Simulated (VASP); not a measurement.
Shape and ions are relaxed at each volume.

Energy against volume of MnAs (NiAs type). These are PBE GGA with D4 dispersion, VASP's PBE PAW potentials (set 64) (plane waves; VASP) values and carry that method's errors.

| V (Å³/atom) | E (eV/atom) |
|---|---|
| 14.364 | -7.48799 |
| 14.822 | -7.49894 |
| 15.280 | -7.50136 |
| 15.739 | -7.49551 |
| 16.197 | -7.48348 |

**Question.** Fit a third-order Birch-Murnaghan equation of state.

**Answer.** 
```
Item                                            Result
---------------------------------------  -------------
volume per atom                          15.17 Å³/atom
bulk modulus                                  92.1 GPa
pressure derivative of the bulk modulus           3.94
```

The compound is MnAs in the NiAs type structure. It was relaxed first, which changed the volume by -11 %.
